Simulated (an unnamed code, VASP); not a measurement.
# SnCl2 (CdI2 type (invented)): VASP beside the unnamed code, part 2 of 2

Wanted: the spread between two codes on one cell, functional and k mesh. The cell is generated by rule, not measured, and may not be a known phase. The cell is taken from a series of runs on this material, whose earlier steps may have relaxed, scaled, displaced or heated it; both programs get it as it stands.

VASP 6.6.1 and the unnamed code.

So far: The starting structure; VASP: zone-centre phonons, PBEsol.

**2. VASP: zone-centre phonons, PBEsol (continued)**

Level of this step: PBEsol; plane waves and PAW (Sn_d, Cl); invented cell (VASP).

Numbers of over 12 decimals in the logs are rounded to 6 here.

OUTCAR, selected parts (step 2):

```text
ion  position               nearest neighbor table
   1  0.000  0.000  0.000-   2 2.85   3 2.85   3 2.85   2 2.85   3 2.85   2 2.85
   2  0.333  0.667  0.240-   1 2.85   1 2.85   1 2.85
   3  0.667  0.333  0.760-   1 2.85   1 2.85   1 2.85

  LATTYP: Found a hexagonal cell.
 ALAT       =     4.2040021471
 C/A-ratio  =     1.4735548075

 Subroutine GETGRP returns: Found 12 space group operations
 (whereof 12 operations were pure point group operations)

The static configuration has the point symmetry D_3d.

 Found     62 irreducible k-points:

   k-points           NKPTS =     62   k-points in BZ     NKDIM =     62   number of bands    NBANDS=     20

   dimension x,y,z NGX =    32 NGY =   32 NGZ =   48
   dimension x,y,z NGXF=    64 NGYF=   64 NGZF=   96

   ENCUT  =  500.0 eV  36.75 Ry    6.06 a.u.   7.66  7.66 11.29*2*pi/ulx,y,z

   NELECT =      28.0000    total number of electrons

 k-points in reciprocal lattice and weights: Automatic mesh
   0.00000000  0.00000000  0.00000000       0.002
   0.11111111 -0.00000000  0.00000000       0.012
   0.22222222 -0.00000000  0.00000000       0.012
   0.33333333 -0.00000000  0.00000000       0.012
   0.44444444 -0.00000000  0.00000000       0.012
   0.11111111  0.11111111  0.00000000       0.012
   0.22222222  0.11111111  0.00000000       0.025
   0.33333333  0.11111111  0.00000000       0.025
   0.44444444  0.11111111  0.00000000       0.012
[...]
0.33333333  0.22222222  0.50000000       0.025
   0.33333333  0.33333333  0.50000000       0.004

 average (electrostatic) potential at core
       1-104.5341       2 -93.3544       3 -93.3544

  Total       -0.0204463     -0.0204463     -0.0233262     -0.0000000      0.0000000     -0.0000000
  in kB       -0.3454935     -0.3454935     -0.3941566     -0.0000000      0.0000000     -0.0000000
  external PRESSURE =      -0.3617145 kB  Pullay stress =       0.0000000 kB

  energy-cutoff  :      500.00
  volume of cell :       94.82
      direct lattice vectors                 reciprocal lattice vectors
     4.204002147  0.000000000  0.000000000     0.237868575  0.137333486  0.000000000
    -2.102001073  3.640772657  0.000000000     0.000000000  0.274666972  0.000000000
     0.000000000  0.000000000  6.194827575     0.000000000  0.000000000  0.161424993

 POSITION                                       TOTAL-FORCE (eV/Angst)
 -----------------------------------------------------------------------------------
      0.00000      0.00000      0.00000         0.000000      0.000000      0.000000
     -0.00000      2.42718      1.48713        -0.000000      0.000000      0.006376
      2.10200      1.21359      4.70770         0.000000     -0.000000     -0.006376
 -----------------------------------------------------------------------------------
    total drift:                                0.000000     -0.000000     -0.000000

 MACROSCOPIC STATIC DIELECTRIC TENSOR (including local field effects in DFT)
 ------------------------------------------------------
           4.698412     0.000000    -0.000000
           0.000000     4.698412    -0.000000
           0.000000    -0.000000     2.972289
 ------------------------------------------------------

 PIEZOELECTRIC TENSOR (including local field effects)  for field in x, y, z        (C/m^2)
          XX          YY          ZZ          XY          YZ          ZX
  --------------------------------------------------------------------------------
  x     0.00000     0.00000     0.00000     0.00000     0.00000     0.00000
  y     0.00000     0.00000     0.00000     0.00000     0.00000     0.00000
  z     0.00000     0.00000     0.00000     0.00000     0.00000     0.00000

 BORN EFFECTIVE CHARGES (including local field effects) (in |e|, cummulative output)
 ---------------------------------------------------------------------------------
 ion    1
    1     4.21297     0.00000     0.00000
    2     0.00000     4.21297    -0.00000
    3     0.00000     0.00000     1.45332
 ion    2
    1    -2.10648    -0.00000     0.00000
    2    -0.00000    -2.10648     0.00000
    3     0.00000    -0.00000    -0.72666
 ion    3
    1    -2.10648    -0.00000     0.00000
    2    -0.00000    -2.10648     0.00000
    3     0.00000    -0.00000    -0.72666

 Eigenvectors and eigenvalues of the dynamical matrix
 ----------------------------------------------------

   1 f  =    5.476295 THz    34.408577 2PiTHz  182.669544 cm-1    22.648127 meV
             X         Y         Z           dx          dy          dz
      0.000000  0.000000  0.000000     0.000000    0.000000   -0.609802
     -0.000000  2.427182  1.487128     0.000000   -0.000000    0.560420
      2.102001  1.213591  4.707700    -0.000000   -0.000000    0.560420

   2 f  =    5.177453 THz    32.530899 2PiTHz  172.701255 cm-1    21.412217 meV
             X         Y         Z           dx          dy          dz
      0.000000  0.000000  0.000000     0.000000   -0.000000    0.000000
     -0.000000  2.427182  1.487128     0.000000   -0.000000    0.707107
      2.102001  1.213591  4.707700    -0.000000    0.000000   -0.707107

   3 f  =    4.423952 THz    27.796510 2PiTHz  147.567151 cm-1    18.295987 meV
             X         Y         Z           dx          dy          dz
      0.000000  0.000000  0.000000     0.000000    0.000000   -0.000000
     -0.000000  2.427182  1.487128    -0.280406   -0.649132    0.000000
      2.102001  1.213591  4.707700     0.280406    0.649132   -0.000000

   4 f  =    4.423952 THz    27.796510 2PiTHz  147.567151 cm-1    18.295987 meV
             X         Y         Z           dx          dy          dz
      0.000000  0.000000  0.000000    -0.000000    0.000000    0.000000
     -0.000000  2.427182  1.487128    -0.649132    0.280406    0.000000
      2.102001  1.213591  4.707700     0.649132   -0.280406    0.000000

   5 f  =    1.777699 THz    11.169614 2PiTHz   59.297665 cm-1     7.351970 meV
             X         Y         Z           dx          dy          dz
      0.000000  0.000000  0.000000    -0.246493   -0.570629    0.000000
     -0.000000  2.427182  1.487128     0.219652    0.508493    0.000000
      2.102001  1.213591  4.707700     0.219652    0.508493    0.000000

   6 f  =    1.777699 THz    11.169614 2PiTHz   59.297665 cm-1     7.351970 meV
             X         Y         Z           dx          dy          dz
      0.000000  0.000000  0.000000    -0.570629    0.246493   -0.000000
     -0.000000  2.427182  1.487128     0.508493   -0.219652   -0.000000
      2.102001  1.213591  4.707700     0.508493   -0.219652   -0.000000

   7 f/i=    0.011818 THz     0.074255 2PiTHz    0.394207 cm-1     0.048875 meV
             X         Y         Z           dx          dy          dz
      0.000000  0.000000  0.000000    -0.000000    0.000000    0.792554
     -0.000000  2.427182  1.487128    -0.000000    0.000000    0.431195
      2.102001  1.213591  4.707700    -0.000000    0.000000    0.431195

   8 f/i=    0.022764 THz     0.143027 2PiTHz    0.759309 cm-1     0.094142 meV
             X         Y         Z           dx          dy          dz
      0.000000  0.000000  0.000000     0.691653   -0.367751    0.000000
     -0.000000  2.427182  1.487128     0.388085   -0.206344    0.000000
      2.102001  1.213591  4.707700     0.388085   -0.206344    0.000000

   9 f/i=    0.022764 THz     0.143027 2PiTHz    0.759309 cm-1     0.094142 meV
             X         Y         Z           dx          dy          dz
      0.000000  0.000000  0.000000    -0.367751   -0.691653    0.000000
     -0.000000  2.427182  1.487128    -0.206344   -0.388085    0.000000
      2.102001  1.213591  4.707700    -0.206344   -0.388085    0.000000

 MACROSCOPIC STATIC DIELECTRIC TENSOR IONIC CONTRIBUTION
 ------------------------------------------------------
          58.104187     0.000000     0.000000
           0.000000    58.104187    -0.000000
           0.000000    -0.000000     0.741944
 ------------------------------------------------------

 ELASTIC MODULI CONTR FROM IONIC RELAXATION (kBar)
 Direction    XX          YY          ZZ          XY          YZ          ZX
 --------------------------------------------------------------------------------
 XX        -314.8398   -184.5974   -257.2919     -0.0000    120.7955      0.0000
 YY        -184.5974   -314.8398   -257.2919     -0.0000   -120.7955     -0.0000
 ZZ        -257.2919   -257.2919   -265.0949     -0.0000     -0.0000      0.0000
 XY          -0.0000     -0.0000     -0.0000    -65.1212     -0.0000    107.9965
 YZ         120.7955   -120.7955     -0.0000     -0.0000   -224.0676     -0.0000
 ZX           0.0000     -0.0000      0.0000    107.9965     -0.0000   -179.1005
 --------------------------------------------------------------------------------

 PIEZOELECTRIC TENSOR IONIC CONTR  for field in x, y, z        (C/m^2)
          XX          YY          ZZ          XY          YZ          ZX
  --------------------------------------------------------------------------------
  x     0.00000     0.00000     0.00000     0.00000    -0.00000    -0.00000
  y     0.00000    -0.00000    -0.00000    -0.00000    -0.00000     0.00000
  z    -0.00000    -0.00000    -0.00000     0.00000     0.00000    -0.00000
```

**3. The unnamed code: zone-centre phonons, PBEsol**

The unnamed code runs on its default PAW (the set named soft_2) files.

The same cell, functional and mesh now go to the unnamed code, which takes its cutoff from its data sets.

input.yaml reads:

```yaml
crystal:
  lattice:
    - [4.2040021471, 0.0, 0.0]
    - [-2.1020010735, 3.640772657, 0.0]
    - [0.0, 0.0, 6.1948275746]
  atoms:
    - { symbol: Sn, position: [0.0, 0.0, 0.0] }
    - { symbol: Cl, position: [0.3333333333, 0.6666666667, 0.2400596273] }
    - { symbol: Cl, position: [0.6666666667, 0.3333333333, 0.7599403727] }
kpoints:
  mp_grid: { grid: [9, 9, 6] }
hamiltonian:
  xc: pbesol
scf:
  occupations: { method: fixed }
output:
  eigenvalues: true
phonons:
  method: dfpt
  dielectric: true
  rigid_motions: translations
```

Launch:

```bash
> dft run input.yaml --threads 2 --pin off --max-ram 5120MiB --backend cpu --events-out ev --progress --plain --runs-dir out
```

Log:

```text
Engine: dft, x86_64-unknown-linux-gnu
Pseudopotentials: kind: paw
Pseudopotential: Sn, paw, valence charge 14, recommended cutoff 420 eV (normal), Sn.paw
Pseudopotential: Cl, paw, valence charge 7, recommended cutoff 420 eV (normal), Cl.paw
Functional definition: PBEsol
  exchange = pbesol_x
  correlation = pbesol_c
Crystal: 3 atoms, lattice volume = 94.817 Å³
Basis set: ecut = 420 eV, 1851 PW (Γ), exchange–correlation on 60×60×90 points (8 copies of the dense FFT grid, shifted against one another)
Bands: 18, of which v1, the nominal top of the filled ones, is band 14 counted from 1 (13 counted from 0)
Symmetry: 12 space group operations
k-points: 140 of 486 (irreducible under 2 space group operations, time reversal used)
Non-local potential: Sn, projectors of the file, l = 0: 2, l = 1: 2, l = 2: 2, l = 3: 2
Non-local potential: Cl, projectors of the file, l = 0: 2, l = 1: 2, l = 2: 2
PAW form: soft (Blöchl's): semilocal exchange-correlation on the pseudo side does not see the compensation charge
PAW frozen core: Sn, regenerated for the run's functional, and the local potential with it (the file was generated under x = pbe(κ = 0.804, μ = 0.219515), c = pbe(β = 0.066725))
PAW frozen core: Cl, regenerated for the run's functional, and the local potential with it (the file was generated under x = pbe(κ = 0.804, μ = 0.219515), c = pbe(β = 0.066725))
PAW one-centre angular grid: Sn, 590 points (default); XC on 64 Gauss nodes
PAW one-centre angular grid: Cl, 110 points (default); XC on 64 Gauss nodes
Initial density: superposition of atomic densities (neutral atoms: chi_scale 0, normalization atom), corrected by the library's trained network
Initial wavefunctions: pseudopotential atomic-orbital guess
Functional: x = pbesol(κ = 0.804, μ = 0.123457), c = pbesol(β = 0.046)
SCF iter   1: F=—  HF=-8074.206569 eV  |F-HF|=—  |Δ(HF+E_count)|=         —  Δρ=3.63e-3  dr2=1.93e-2  ethr=1.77e-3  ⟨swp⟩=5.0  Hψ=11244  notcnv=0  defer=265
preconditioner: auto → Resta (q_TF=auto, 2.226 Å⁻¹)  ε∞=2.7  [insulator: Δε(μ)=1.969 eV  Ē_g=15.574 eV  n_scr=22 (ndim 8)  ℏωp=20.2 eV  f_vac=0.155  ε∞_Penn≈2.7]
SCF iter   2: F=—  HF=-8074.199987 eV  |F-HF|=—  |Δ(HF+E_count)|=   6.58e-3  Δρ=1.31e-3  dr2=1.25e-3  ethr=6.90e-5  ⟨swp⟩=2.7  Hψ=4950  notcnv=0  defer=276
SCF iter   3: F=—  HF=-8074.199800 eV  |F-HF|=—  |Δ(HF+E_count)|=   1.87e-4  Δρ=3.84e-4  dr2=1.11e-4  ethr=4.48e-6  ⟨swp⟩=2.0  Hψ=4764  notcnv=0  defer=276
SCF iter   4: F=—  HF=-8074.199839 eV  |F-HF|=—  |Δ(HF+E_count)|=   3.91e-5  Δρ=1.24e-4  dr2=1.23e-5  ethr=3.96e-7  ⟨swp⟩=2.0  Hψ=3436  notcnv=0  defer=177
SCF iter   5: F=—  HF=-8074.199856 eV  |F-HF|=—  |Δ(HF+E_count)|=   1.64e-5  Δρ=1.99e-5  dr2=5.25e-7  ethr=4.40e-8  ⟨swp⟩=2.0  Hψ=3500  notcnv=0  defer=76
SCF iter   6: F=—  HF=-8074.199857 eV  |F-HF|=—  |Δ(HF+E_count)|=   9.46e-7  Δρ=3.28e-6  dr2=2.29e-8  ethr=1.88e-9  ⟨swp⟩=2.0  Hψ=3711  notcnv=0  defer=2
SCF iter   7: F=—  HF=-8074.199857 eV  |F-HF|=—  |Δ(HF+E_count)|=   1.06e-7  Δρ=1.18e-6  dr2=2.12e-9  ethr=8.18e-11  ⟨swp⟩=2.0  Hψ=3680  notcnv=0  defer=3
SCF iter   8: F=—  HF=-8074.199857 eV  |F-HF|=—  |Δ(HF+E_count)|=   6.14e-9  Δρ=3.09e-7  dr2=1.24e-10  ethr=7.57e-12  ⟨swp⟩=2.0  Hψ=3683  notcnv=0  defer=8
SCF iter   9: F=-8074.199857 eV  HF=-8074.199857 eV  |F-HF|=7.28e-12  |Δ(HF+E_count)|=  3.68e-10  Δρ=5.41e-8  dr2=3.38e-12  ethr=1.00e-12  ⟨swp⟩=10.2  Hψ=17507  notcnv=0
SCF 1 converged in 9 iterations: F = -8074.199857 eV  dr2 = 3.38e-12
  greatest PAW one-centre occupation: 0.993 electrons in one spin orbital (limit 2), on the Sn atom at site 0 (counted from 0), in its partial waves of l = 2
NSCF: frozen V_eff on 4 k-points
DFPT response loops at Γ: preconditioner auto → none (the input reference at scf.mixing.eps_inf says where Resta's filter doesn't serve); β = 0.50; Broyden in place of MSR1
SCF converged after 9 iterations
Free energy (F): -8074.199857 eV
Harris-Foulkes:  -8074.199857 eV  (|F-HF|=7.28e-12)
Internal energy: -8074.199857 eV  (E = F + TS)
E sigma→0 (E₀):  -8074.199857 eV
Fermi energy:    2.927074 eV
--- Per-component energies (eV) ---
  E_band       = -221.765436
  E_kinetic    = 504.993512
  E_local      = -2017.559237  (includes V_loc(G=0)·N_el)
  E_nonlocal   = 26.403393
  E_hartree    = 971.345992
  E_xc         = -591.511932
  E_vxc        = -339.280909  (∫ρ·V_xc dr)
  E_paw        = -5342.341429  (= ΣΔE_a)
  E_vpaw       = -339.014351  (= ΣTr[D̂ρ^β])
  E_aug_tail   = 0.000189  (compensation charges beyond the density's cutoff)
  E_ewald      = -1625.972049
  E_core_change = 0.441704  (= ΣΔE_core)
  E_smearing   = -0.000000  (= −TS)
  E_closure    = -0.000000  (closes the sum)
  Σ components = -8074.199857   (vs F -8074.199857, Δ=0.00e0)
--- Band table (eV; the first three rows and the last of 140) ---
  k-point 0: bands = [... 10 lower, 0.6529, 0.6529, 1.2326, 1.6779, 5.1467, 6.8858, 6.8858, 10.0576]
  k-point 1: bands = [... 10 lower, 0.6776, 0.6776, 0.9787, 1.9354, 5.1042, 6.8611, 6.8611, 10.2082]
  k-point 2: bands = [... 10 lower, 0.6830, 0.7080, 0.7080, 2.2408, 5.0141, 6.8128, 6.8128, 10.6412]
  k-point 139: bands = [... 10 lower, 0.0483, 0.8597, 0.9550, 2.7015, 6.5904, 6.9502, 7.5745, 10.2292]
--- Phonons (Γ-DFPT): 4 representative perturbations + reference, on 140 of 486 k-points (Σ response iterations 13) ---
  k mesh reduced under 2 symmetry operations, with k and −k counted as one. Each operation leaves every solved perturbation unchanged. A smaller set is not considered because the run solves the response to a homogeneous field
  ASR residual: 7.559e-5 → 0.000e0 eV/Å²; symmetrization residual: 9.109e-6 eV/Å²
  ASR residual per site (eV/Å²): 7.56e-5 3.40e-5 3.40e-5
  Γ frequencies (cm⁻¹): 0.00 0.00 0.00 57.22 57.22 147.33 147.33 172.41 182.42
  ε∞ (high-frequency dielectric tensor):
        4.694461    -0.000000    -0.000000
       -0.000000     4.694461     0.000000
       -0.000000     0.000000     2.969392
  ε⁰ (static dielectric tensor: ions relaxed, cell fixed):
       67.930304     0.000000    -0.000000
        0.000000    67.930304    -0.000000
       -0.000000    -0.000000     3.713403
  ε⁰ − ε∞ (ionic part):
       63.235843     0.000000    -0.000000
        0.000000    63.235843    -0.000000
       -0.000000    -0.000000     0.744011
  softest optical mode at Γ: 57.22 cm⁻¹; the repairs (sum rule, projections) moved no ω² at Γ by more than (0.94 cm⁻¹)²
  Born effective charges Z* (e; rows j = field, columns β = displacement):
    site 0:
         4.20848   -0.00000   -0.00000
        -0.00000    4.20848   -0.00000
        -0.00000   -0.00000    1.45519
    site 1:
        -2.10424    0.00000    0.00000
         0.00000   -2.10424    0.00000
         0.00000    0.00000   -0.72759
    site 2:
        -2.10424    0.00000    0.00000
         0.00000   -2.10424    0.00000
         0.00000    0.00000   -0.72759
  Z* charge neutrality: 5.141e-5 e pre-enforcement
  k-mesh period / interband length: 37.8 Å / 1.58 Å = 23.97 at k = (0.0000, 0.2222, -0.1667), direct gap 3.156 eV — 14 or more, which is no proof of convergence
  optical modes at Γ without the LO–TO term, one row a degenerate level:
      ω (cm⁻¹)  modes    IR ((D/Å)²/amu)
         57.22      2            18.4107
        147.33      2             0.0000
        172.41      1             0.0000
        182.42      1             1.1006
  optical modes at Γ + LO–TO along q̂ = [1.0000, 0.0000, 0.0000]:
      ω (cm⁻¹)  modes    IR ((D/Å)²/amu)
         57.22      1             9.2053
        147.33      2             0.0000
[...]
optical modes at Γ + LO–TO along q̂ = [0.0000, 1.0000, 0.0000]:
      ω (cm⁻¹)  modes    IR ((D/Å)²/amu)
[...]
147.33      2             0.0000
        172.41      1             0.0000
        182.42      1             1.1006
        217.68      1             9.2053
  optical modes at Γ + LO–TO along q̂ = [0.0000, 0.0000, 1.0000]:
      ω (cm⁻¹)  modes    IR ((D/Å)²/amu)
         57.22      2            18.4107
        147.33      2             0.0000
        172.41      1             0.0000
        203.99      1             1.1006
```

Run time: 69 s. Hardware: 2 threads of Intel Xeon Platinum 8488C (Sapphire Rapids), shared host.

Reading the cycles: dr2 is the Hartree energy of the density residual (eV), the measure of convergence; HF is the Harris–Foulkes estimate of the energy, which meets the free energy F at convergence.

**4. Comparison**

Known differences besides the potentials themselves: fixed occupations in the unnamed code, narrow Gaussian smearing in VASP; the cutoff is 420 eV in the unnamed code and 500 eV in VASP; the unnamed code makes its cores anew for this functional, VASP keeps those of its PBE data sets. Total energies have different zeros and are not compared.

Both answers:

| quantity | unnamed code | VASP | difference |
| --- | --- | --- | --- |
| ε∞ xx | 4.69 | 4.70 | -0.08 % |
| ε∞ yy | 4.69 | 4.70 | -0.08 % |
| ε∞ zz | 2.97 | 2.97 | -0.10 % |
| Born charge of Sn1 (mean of the diagonal) (e) | 3.29 | 3.29 | 0.00 |
| Born charge of Cl2 (mean of the diagonal) (e) | -1.65 | -1.65 | 0.00 |
| optical mode 1 to 2 (cm⁻¹) | 57.2 | 59.3 | -3.50 % |
| optical mode 3 to 4 (cm⁻¹) | 147.3 | 147.6 | -0.16 % |
| optical mode 5 (cm⁻¹) | 172.4 | 172.7 | -0.17 % |
| optical mode 6 (cm⁻¹) | 182.4 | 182.7 | -0.14 % |

Modes are paired by rising frequency, not by their patterns, so a pair may set unlike modes beside each other; they are those without the splitting of longitudinal modes.

**5. Outcome**

- r.m.s. difference of the optical zone-centre modes, each program's sorted by frequency (zone-centre phonons, PBEsol): 1.2 cm⁻¹
- difference in optical mode 1 to 2 (zone-centre phonons, PBEsol): -3.5 %

The r.m.s. difference of the optical zone-centre modes, each program's sorted by frequency is 1.2 cm⁻¹ (zone-centre phonons, PBEsol). Among the rows given in per cent, the largest difference of the zone-centre phonons, PBEsol pair is in optical mode 1 to 2, -3.5 %. How closely two codes agree says nothing of how well the functional describes the real material.

[Lines on the potential files, build, host, timing and source positions are cut from VASP's logs without a mark.]

[Logs are printed without paths, hosts, clocks, repeated set-up lines and the standing remarks that a program may print on its own settings, such as how far it seeks lower states.]

[Hosts, paths, dates, database ids (printed as entryN), source tags and the programs' standing remarks are cut or masked in the printed files.]

[VASP runs that did not converge can be left out without a line of their own.]
